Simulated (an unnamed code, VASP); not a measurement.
**Cross-check of Te2Pt between VASP and the unnamed code**

Aim: how closely do two programs agree when they are given the same cell, functional and k mesh? The cell is taken from a series of runs on this material, whose earlier steps may have relaxed, scaled, displaced or heated it; both programs get it as it stands.

Method: plane waves, with VASP 6.6.1 beside it; PBE, in the unnamed code.

## Step 1: Starting point

The cell holds 3 atoms: 1 Pt and 2 Te. Cell: a = 3.826 Å, b = 3.884 Å, c = 31.000 Å, α = 90.0°, β = 90.0°, γ = 119.5°. Vacuum lies along c.

Structure file:

```
Pt Te
1.0
     3.82551    0.00000    0.00000
    -1.91275    3.38060    0.00000
     0.00000    0.00000   31.00000
Pt Te
1 2
Direct
  0.33589 0.67179 0.32258
  0.66539 0.33077 0.37307
  0.66539 0.33077 0.27209
```

## Step 2: VASP: zone-centre phonons, PBE

Second derivatives magnify differences that forces hide, and they need a tight electronic threshold.

Lines of VASP's logs that name or quote its potential files are left out.

Input file INCAR:

```
SYSTEM = Te2Pt
PREC = Accurate
ENCUT = 500
EDIFF = 1E-08
NELM = 120
ISMEAR = 1
SIGMA = 0.2
LREAL = .FALSE.
ALGO = Normal
GGA = PE
NBANDS = 17
LASPH = .TRUE.
LORBIT = 11
LWAVE = .FALSE.
LCHARG = .FALSE.
ISIF = 2
IBRION = 8
GGA_COMPAT = .FALSE.
NELMDL = -8
KPAR = 2
```

Input file POSCAR:

```
Te2Pt
1.0
    3.8255058244      0.0000000000      0.0000000000
   -1.9127529122      3.3805971697      0.0000000000
    0.0000000000      0.0000000000     31.0000000000
Pt Te
1 2
Direct
    0.3358932654      0.6717865307      0.3225806452
    0.6653867007      0.3307734013      0.3730700582
    0.6653867007      0.3307734013      0.2720912322
```

Input file KPOINTS:

```
Automatic mesh
0
Gamma
12 12 1
0 0 0
```

The projector-augmented-wave data sets are Pt and Te (PBE family, release 64).

Command:

```bash
$ mpirun -np 2 vasp_std
```

Numbers of over 12 decimals in the logs are rounded to 6 here.

What it wrote:

```text
[banner, memory and clock lines left out]
running    2 mpi-ranks, on    1 nodes
 distrk:  each k-point on    1 cores,    2 groups
 distr:  one band on    1 cores,    1 groups

 POSCAR found type information on POSCAR PtTe
 POSCAR found :  2 types and       3 ions
 LDA part: xc-table for (Slater+PW92), standard interpolation
 POSCAR, INCAR and KPOINTS ok, starting setup
 FFT: planning ... GRIDC
 FFT: planning ... GRID_SOFT
 FFT: planning ... GRID
 WAVECAR not read
 entering main loop
       N       E                     dE             d eps       ncg     rms          rms(c)
DAV:   1     0.157545092715E+03    0.15755E+03   -0.62727E+03  1462   0.855E+02
DAV:   2     0.493606018856E+01   -0.15261E+03   -0.14525E+03  2437   0.146E+02
DAV:   3    -0.125772088138E+02   -0.17513E+02   -0.17347E+02  1819   0.601E+01
DAV:   4    -0.129169362168E+02   -0.33973E+00   -0.33870E+00  2161   0.994E+00
DAV:   5    -0.129224599742E+02   -0.55238E-02   -0.55239E-02  2288   0.124E+00
DAV:   6    -0.129225269079E+02   -0.66934E-04   -0.66936E-04  2198   0.104E-01
DAV:   7    -0.129225297558E+02   -0.28479E-05   -0.28479E-05  2321   0.185E-02
DAV:   8    -0.129225298256E+02   -0.69772E-07   -0.69638E-07  2236   0.214E-03    0.132E+01
DAV:   9    -0.126971377438E+02    0.22539E+00   -0.14382E+00  1494   0.937E+00    0.814E+00
DAV:  10    -0.127378273915E+02   -0.40690E-01   -0.13060E+00  1753   0.969E+00    0.275E+00
DAV:  11    -0.125815349392E+02    0.15629E+00   -0.56069E-01  1643   0.616E+00    0.401E-01
DAV:  12    -0.125840497293E+02   -0.25148E-02   -0.38843E-02  1932   0.115E+00    0.288E-01
DAV:  13    -0.125833805385E+02    0.66919E-03   -0.23297E-03  1893   0.378E-01    0.134E-01
DAV:  14    -0.125833690143E+02    0.11524E-04   -0.97469E-05  1982   0.641E-02    0.699E-02
[...]
DAV:  24    -0.125834987666E+02   -0.75608E-06   -0.40859E-08  1443   0.599E-04    0.940E-04
DAV:  25    -0.125834990185E+02   -0.25193E-06   -0.30806E-09  1559   0.397E-04    0.278E-04
DAV:  26    -0.125834992482E+02   -0.22971E-06   -0.41528E-09  1423   0.363E-04    0.306E-04
DAV:  27    -0.125834993051E+02   -0.56866E-07    0.98139E-11  1518   0.101E-04    0.190E-04
DAV:  28    -0.125834994182E+02   -0.11316E-06   -0.16895E-09  1465   0.227E-04    0.181E-04
DAV:  29    -0.125834994417E+02   -0.23451E-07    0.22405E-10  1524   0.880E-05    0.105E-04
DAV:  30    -0.125834994638E+02   -0.22161E-07    0.14368E-10  1491   0.131E-04    0.285E-05
DAV:  31    -0.125834994721E+02   -0.82791E-08    0.37624E-10  1390   0.336E-05
   1 F= -.12583499E+02 E0= -.12582245E+02  d E =-.376462E-02
 Linear response reoptimize wavefunctions to high precision
DAV:   1    -0.125834994797E+02   -0.75847E-08    0.39110E-10  1278   0.166E-05
DAV:   2    -0.125834994797E+02   -0.25466E-10    0.41903E-10  1329   0.558E-06
 Linear response DOF=           6
 Linear response progress:
  Degree of freedom:   1/  6
       N       E                     dE             d eps       ncg     rms          rms(c)
RMM:   1    -0.258900594966E+00   -0.25890E+00   -0.27535E-01  4596   0.327E+00
RMM:   2    -0.254622986580E+00    0.42776E-02   -0.62547E-03  3853   0.461E-01    0.165E-01
RMM:   3    -0.254749976992E+00   -0.12699E-03   -0.28835E-04  3827   0.108E-01    0.100E-01
RMM:   4    -0.255384719431E+00   -0.63474E-03   -0.43553E-04  3981   0.117E-01    0.185E-02
RMM:   5    -0.255318084597E+00    0.66635E-04   -0.26067E-05  4008   0.316E-02    0.789E-03
RMM:   6    -0.255304728255E+00    0.13356E-04   -0.32741E-06  4087   0.103E-02    0.169E-03
RMM:   7    -0.255292705141E+00    0.12023E-04   -0.53188E-07  4269   0.452E-03    0.103E-03
RMM:   8    -0.255284576037E+00    0.81291E-05    0.19514E-07  4314   0.121E-03    0.415E-04
RMM:   9    -0.255280831435E+00    0.37446E-05   -0.10044E-07  4378   0.657E-04    0.125E-04
RMM:  10    -0.255280447211E+00    0.38422E-06    0.23320E-07  4330   0.234E-04    0.257E-05
RMM:  11    -0.255280725228E+00   -0.27802E-06   -0.58106E-08  4581   0.681E-05    0.160E-05
RMM:  12    -0.255280952800E+00   -0.22757E-06   -0.19789E-08  4341   0.364E-05    0.350E-06
RMM:  13    -0.255281023003E+00   -0.70203E-07   -0.75402E-10  4657   0.171E-05    0.185E-06
RMM:  14    -0.255280999525E+00    0.23478E-07    0.41866E-09  4195   0.111E-05    0.282E-07
RMM:  15    -0.255281002366E+00   -0.28418E-08    0.17931E-09  3160   0.944E-06    0.230E-07
 first order change of Fermi-energy  -0.38283E-03
 force on displaced ion       1 direction 1 :  -5.934  -0.024   0.000
 Linear response progress:
  Degree of freedom:   2/  6
       N       E                     dE             d eps       ncg     rms          rms(c)
RMM:   1    -0.259141483537E+00   -0.25914E+00   -0.27585E-01  2677   0.327E+00
RMM:   2    -0.254794526351E+00    0.43470E-02   -0.63819E-03  2240   0.464E-01    0.165E-01
RMM:   3    -0.254934698723E+00   -0.14017E-03   -0.26950E-04  2217   0.105E-01    0.101E-01
RMM:   4    -0.255560147978E+00   -0.62545E-03   -0.40671E-04  2356   0.114E-01    0.179E-02
RMM:   5    -0.255494249193E+00    0.65899E-04   -0.22462E-05  2406   0.294E-02    0.810E-03
RMM:   6    -0.255473195543E+00    0.21054E-04   -0.43015E-06  2439   0.114E-02    0.172E-03
RMM:   7    -0.255462529723E+00    0.10666E-04   -0.86460E-07  2478   0.491E-03    0.102E-03
RMM:   8    -0.255452206559E+00    0.10323E-04   -0.81787E-08  2456   0.158E-03    0.185E-04
[...]
RMM:  13    -0.255451634870E+00   -0.68879E-08   -0.25495E-09  2669   0.366E-05    0.106E-05
 first order change of Fermi-energy  -0.41997E-01
 force on displaced ion       1 direction 2 :   0.000  -5.722   0.000
 Linear response progress:
  Degree of freedom:   3/  6
       N       E                     dE             d eps       ncg     rms          rms(c)
RMM:   1    -0.287667363745E+00   -0.28767E+00   -0.26201E-01  2732   0.321E+00
RMM:   2    -0.282708162440E+00    0.49592E-02   -0.63742E-03  2278   0.494E-01    0.200E-01
RMM:   3    -0.282856063916E+00   -0.14790E-03   -0.56043E-04  2520   0.119E-01    0.118E-01
RMM:   4    -0.282954736653E+00   -0.98673E-04   -0.31452E-04  2529   0.711E-02    0.785E-02
RMM:   5    -0.283238013014E+00   -0.28328E-03   -0.14523E-04  2555   0.597E-02    0.773E-03
RMM:   6    -0.283228330129E+00    0.96829E-05   -0.37748E-06  2535   0.117E-02    0.516E-03
RMM:   7    -0.283204477232E+00    0.23853E-04   -0.23575E-06  2528   0.810E-03    0.140E-03
RMM:   8    -0.283208164304E+00   -0.36871E-05   -0.35806E-07  2549   0.325E-03    0.958E-04
RMM:   9    -0.283203712002E+00    0.44523E-05   -0.59165E-08  2598   0.107E-03    0.395E-04
RMM:  10    -0.283203514320E+00    0.19768E-06   -0.32724E-08  2583   0.560E-04    0.160E-04
RMM:  11    -0.283204063869E+00   -0.54955E-06   -0.11577E-07  2631   0.307E-04    0.425E-05
RMM:  12    -0.283204095815E+00   -0.31946E-07   -0.13148E-07  2724   0.871E-05    0.371E-05
RMM:  13    -0.283204137813E+00   -0.41998E-07   -0.49035E-08  2723   0.999E-05    0.187E-05
RMM:  14    -0.283204190962E+00   -0.53149E-07   -0.49265E-08  2830   0.125E-04    0.347E-05
RMM:  15    -0.283204147594E+00    0.43368E-07    0.54632E-08  2790   0.711E-05    0.986E-06
RMM:  16    -0.283204148181E+00   -0.58739E-09   -0.16139E-08  2774   0.427E-05    0.431E-06
 first order change of Fermi-energy  -0.25615E-03
 force on displaced ion       1 direction 3 :   0.000   0.000  -5.062
 Linear response progress:
  Degree of freedom:   4/  6
       N       E                     dE             d eps       ncg     rms          rms(c)
RMM:   1    -0.405827312350E-01   -0.40583E-01    0.28135E-02  6197   0.103E+00
RMM:   2    -0.400377579198E-01    0.54497E-03   -0.17810E-03  4121   0.218E-01    0.737E-02
RMM:   3    -0.399541709893E-01    0.83587E-04   -0.11377E-04  4095   0.585E-02    0.467E-02
RMM:   4    -0.398776100868E-01    0.76561E-04   -0.25127E-05  4255   0.270E-02    0.153E-02
RMM:   5    -0.398580023037E-01    0.19608E-04   -0.26389E-06  4426   0.860E-03    0.439E-03
RMM:   6    -0.398566274934E-01    0.13748E-05   -0.90520E-08  4473   0.328E-03    0.195E-03
RMM:   7    -0.398564085822E-01    0.21891E-06   -0.62943E-08  4475   0.111E-03    0.111E-03
RMM:   8    -0.398560012607E-01    0.40732E-06    0.10180E-08  4481   0.479E-04    0.214E-04
RMM:   9    -0.398559229498E-01    0.78311E-07    0.46857E-09  4516   0.319E-04    0.828E-05
RMM:  10    -0.398558824592E-01    0.40491E-07   -0.40998E-08  4540   0.952E-05    0.363E-05
RMM:  11    -0.398558741524E-01    0.83068E-08   -0.61447E-09  4505   0.444E-05    0.127E-05
 first order change of Fermi-energy  -0.61751E-04
 force on displaced ion       2 direction 1 :  -3.353  -0.004  -0.002
 Linear response progress:
  Degree of freedom:   5/  6
       N       E                     dE             d eps       ncg     rms          rms(c)
RMM:   1    -0.410673825898E-01   -0.41067E-01    0.29135E-02  3591   0.104E+00
RMM:   2    -0.404517977223E-01    0.61558E-03   -0.18239E-03  2377   0.222E-01    0.765E-02
RMM:   3    -0.403725422333E-01    0.79255E-04   -0.11205E-04  2349   0.604E-02    0.488E-02
RMM:   4    -0.403042490569E-01    0.68293E-04   -0.21631E-05  2530   0.279E-02    0.166E-02
RMM:   5    -0.402886371480E-01    0.15612E-04   -0.60830E-06  2583   0.112E-02    0.707E-03
RMM:   6    -0.402857978214E-01    0.28393E-05   -0.11863E-06  2591   0.552E-03    0.353E-03
RMM:   7    -0.402849963462E-01    0.80148E-06   -0.38158E-07  2601   0.238E-03    0.946E-04
RMM:   8    -0.402846935001E-01    0.30285E-06   -0.61635E-08  2627   0.664E-04    0.343E-04
RMM:   9    -0.402844742411E-01    0.21926E-06    0.43569E-08  2624   0.345E-04    0.118E-04
RMM:  10    -0.402843986442E-01    0.75597E-07    0.36524E-09  2619   0.137E-04    0.447E-05
RMM:  11    -0.402843579668E-01    0.40677E-07   -0.13037E-08  2629   0.620E-05    0.114E-05
RMM:  12    -0.402843673446E-01   -0.93778E-08   -0.26122E-08  2663   0.282E-05    0.712E-06
 first order change of Fermi-energy   0.21514E-01
 force on displaced ion       2 direction 2 :  -0.000  -3.320  -0.031
 Linear response progress:
  Degree of freedom:   6/  6
       N       E                     dE             d eps       ncg     rms          rms(c)
RMM:   1    -0.763549615629E-01   -0.76355E-01    0.35655E-02  3409   0.102E+00
RMM:   2    -0.760302580844E-01    0.32470E-03   -0.17062E-03  2360   0.225E-01    0.197E-01
RMM:   3    -0.758774391696E-01    0.15282E-03   -0.29154E-04  2556   0.835E-02    0.124E-01
RMM:   4    -0.758710061375E-01    0.64330E-05   -0.33922E-04  2611   0.720E-02    0.807E-02
RMM:   5    -0.757363185477E-01    0.13469E-03   -0.98691E-05  2581   0.417E-02    0.157E-02
RMM:   6    -0.757358608569E-01    0.45769E-06   -0.34464E-06  2551   0.994E-03    0.111E-02
RMM:   7    -0.757417143290E-01   -0.58535E-05   -0.25622E-06  2593   0.883E-03    0.446E-03
RMM:   8    -0.757407479432E-01    0.96639E-06   -0.66222E-07  2607   0.462E-03    0.944E-04
RMM:   9    -0.757413656351E-01   -0.61769E-06    0.82421E-08  2603   0.109E-03    0.584E-04
RMM:  10    -0.757425216607E-01   -0.11560E-05    0.71728E-08  2616   0.540E-04    0.298E-04
RMM:  11    -0.757437090225E-01   -0.11874E-05    0.91852E-08  2642   0.294E-04    0.137E-04
RMM:  12    -0.757454350246E-01   -0.17260E-05    0.10724E-07  2658   0.338E-04    0.992E-05
RMM:  13    -0.757459853174E-01   -0.55029E-06   -0.14952E-07  2728   0.158E-04    0.833E-05
RMM:  14    -0.757468392114E-01   -0.85389E-06    0.19832E-08  2698   0.167E-04    0.366E-05
RMM:  15    -0.757469093535E-01   -0.70142E-07   -0.19255E-07  2801   0.856E-05    0.233E-05
RMM:  16    -0.757469233262E-01   -0.13973E-07   -0.74460E-08  2775   0.421E-05    0.116E-05
RMM:  17    -0.757469354764E-01   -0.12150E-07   -0.22834E-08  2829   0.449E-05    0.660E-06
RMM:  18    -0.757469381763E-01   -0.26999E-08   -0.38367E-08  2607   0.219E-05    0.304E-06
 first order change of Fermi-energy  -0.10220E+01
 force on displaced ion       2 direction 3 :  -0.000  -0.053  -6.849
 Linear response finished
```

Hardware: 2 MPI ranks of AMD EPYC 7R43 (Zen 3), shared host.

Parts of OUTCAR (step 2):

```text
ion  position               nearest neighbor table
   1  0.336  0.672  0.323-   2 2.72   3 2.72   2 2.73   3 2.73   2 2.73   3 2.73
   2  0.665  0.331  0.373-   1 2.72   1 2.73   1 2.73   3 3.13
   3  0.665  0.331  0.272-   1 2.72   1 2.73   1 2.73   2 3.13

  LATTYP: Found a base centered orthorhombic cell.
 ALAT       =     3.8255058244
 B/A-ratio  =     1.7673987833
 C/A-ratio  =     8.1035035425

 Subroutine GETGRP returns: Found  4 space group operations
 (whereof  2 operations were pure point group operations)

The static configuration has the point symmetry C_1h.
 The point group associated with its full space group is C_2v.

 Found     43 irreducible k-points:

   k-points           NKPTS =     43   k-points in BZ     NKDIM =     43   number of bands    NBANDS=     17

   dimension x,y,z NGX =    28 NGY =   28 NGZ =  240
   dimension x,y,z NGXF=    56 NGYF=   56 NGZF=  480

   ENCUT  =  500.0 eV  36.75 Ry    6.06 a.u.   6.97  7.08 56.52*2*pi/ulx,y,z

   NELECT =      22.0000    total number of electrons

 k-points in reciprocal lattice and weights: Automatic mesh
   0.00000000  0.00000000  0.00000000       0.007
   0.08333333  0.00000000  0.00000000       0.028
   0.16666667 -0.00000000  0.00000000       0.028
   0.25000000 -0.00000000  0.00000000       0.028
   0.33333333 -0.00000000  0.00000000       0.028
   0.41666667  0.00000000  0.00000000       0.028
   0.50000000 -0.00000000  0.00000000       0.014
   0.00000000  0.08333333  0.00000000       0.014
   0.08333333  0.08333333  0.00000000       0.028
[...]
0.16666667  0.41666667  0.00000000       0.014
   0.00000000  0.50000000  0.00000000       0.007

 average (electrostatic) potential at core
       1 -76.2507       2 -97.1291       3 -97.1291

  Total        0.6959119      0.1807845     -0.0774146      0.0000000      0.0000000      0.0000000
  in kB        2.7811273      0.7224831     -0.3093779      0.0000000      0.0000000      0.0000000
  external PRESSURE =       1.0647442 kB  Pullay stress =       0.0000000 kB

  energy-cutoff  :      500.00
  volume of cell :      400.91
      direct lattice vectors                 reciprocal lattice vectors
     3.825505824  0.000000000  0.000000000     0.261403340  0.147902863  0.000000000
    -1.912752912  3.380597170  0.000000000     0.000000000  0.295805726  0.000000000
     0.000000000  0.000000000 31.000000000     0.000000000  0.000000000  0.032258065

 POSITION                                       TOTAL-FORCE (eV/Angst)
 -----------------------------------------------------------------------------------
      0.00000      2.27104     10.00000         0.000000     -0.000940      0.000000
      1.91275      1.11821     11.56517        -0.000000      0.000470     -0.020414
      1.91275      1.11821      8.43483        -0.000000      0.000470      0.020414
 -----------------------------------------------------------------------------------
    total drift:                                0.000000      0.000177      0.000010

 Eigenvectors and eigenvalues of the dynamical matrix
 ----------------------------------------------------

   1 f  =    4.624643 THz    29.057487 2PiTHz  154.261474 cm-1    19.125977 meV
             X         Y         Z           dx          dy          dz
      0.000000  2.271040 10.000000    -0.000000   -0.007621   -0.000000
      1.912753  1.118212 11.565172     0.000000    0.004885   -0.707069
      1.912753  1.118212  8.434828     0.000000    0.004885    0.707069

   2 f  =    3.620613 THz    22.748983 2PiTHz  120.770653 cm-1    14.973646 meV
             X         Y         Z           dx          dy          dz
      0.000000  2.271040 10.000000    -0.753040    0.000000    0.000000
      1.912753  1.118212 11.565172     0.465258   -0.000000   -0.000000
      1.912753  1.118212  8.434828     0.465258   -0.000000   -0.000000

   3 f  =    3.554536 THz    22.333807 2PiTHz  118.566551 cm-1    14.700372 meV
             X         Y         Z           dx          dy          dz
      0.000000  2.271040 10.000000    -0.000000   -0.753147    0.000000
      1.912753  1.118212 11.565172     0.000000    0.465115    0.007272
      1.912753  1.118212  8.434828     0.000000    0.465115   -0.007272

   4 f  =    3.349857 THz    21.047774 2PiTHz  111.739212 cm-1    13.853890 meV
             X         Y         Z           dx          dy          dz
      0.000000  2.271040 10.000000     0.000000    0.000000    0.750000
      1.912753  1.118212 11.565172    -0.000000   -0.060013   -0.463841
      1.912753  1.118212  8.434828     0.000000    0.060013   -0.463841

   5 f  =    2.687568 THz    16.886487 2PiTHz   89.647614 cm-1    11.114883 meV
             X         Y         Z           dx          dy          dz
      0.000000  2.271040 10.000000    -0.000000   -0.000000   -0.063821
      1.912753  1.118212 11.565172     0.000000   -0.704555    0.039560
      1.912753  1.118212  8.434828    -0.000000    0.704555    0.039560

   6 f  =    2.677270 THz    16.821786 2PiTHz   89.304127 cm-1    11.072296 meV
             X         Y         Z           dx          dy          dz
      0.000000  2.271040 10.000000    -0.000000   -0.000000   -0.000000
      1.912753  1.118212 11.565172    -0.707107   -0.000000    0.000000
      1.912753  1.118212  8.434828     0.707107    0.000000    0.000000

   7 f/i=    0.000666 THz     0.004182 2PiTHz    0.022201 cm-1     0.002753 meV
             X         Y         Z           dx          dy          dz
      0.000000  2.271040 10.000000    -0.000000    0.000000   -0.658351
      1.912753  1.118212 11.565172    -0.000000   -0.000067   -0.532247
      1.912753  1.118212  8.434828    -0.000000    0.000067   -0.532247

   8 f/i=    0.001135 THz     0.007132 2PiTHz    0.037864 cm-1     0.004695 meV
             X         Y         Z           dx          dy          dz
      0.000000  2.271040 10.000000     0.657975   -0.000000   -0.000000
      1.912753  1.118212 11.565172     0.532480   -0.000000   -0.000000
      1.912753  1.118212  8.434828     0.532480   -0.000000   -0.000000

   9 f/i=    0.002092 THz     0.013143 2PiTHz    0.069774 cm-1     0.008651 meV
             X         Y         Z           dx          dy          dz
      0.000000  2.271040 10.000000    -0.000000   -0.657808   -0.000000
      1.912753  1.118212 11.565172    -0.000000   -0.532583   -0.000134
      1.912753  1.118212  8.434828    -0.000000   -0.532583    0.000134

 ELASTIC MODULI CONTR FROM IONIC RELAXATION (kBar)
 Direction    XX          YY          ZZ          XY          YZ          ZX
 --------------------------------------------------------------------------------
 XX        -124.6853    -52.5520   -138.0550     -0.0000      0.0000     -0.0000
 YY         -52.5520   -124.6826   -140.5873     -0.0000     -0.0000     -0.0000
 ZZ        -138.0550   -140.5873   -219.0790     -0.0000     -0.0000     -0.0000
 XY          -0.0000     -0.0000     -0.0000    -30.8867     -0.0000     -0.0000
 YZ           0.0000     -0.0000     -0.0000     -0.0000    -67.6630     -0.0000
 ZX          -0.0000     -0.0000     -0.0000     -0.0000     -0.0000    -66.4575
 --------------------------------------------------------------------------------
```

(Continued in part 2 of 2.)

[Lines on the potential files, build, host, timing and source positions are cut from VASP's logs without a mark.]

[Logs are printed without paths, hosts, clocks, repeated set-up lines and the standing remarks that a program may print on its own settings, such as how far it seeks lower states.]

[Hosts, paths, dates, database ids (printed as entryN), source tags and the programs' standing remarks are cut or masked in the printed files.]

[VASP runs that did not converge can be left out without a line of their own.]
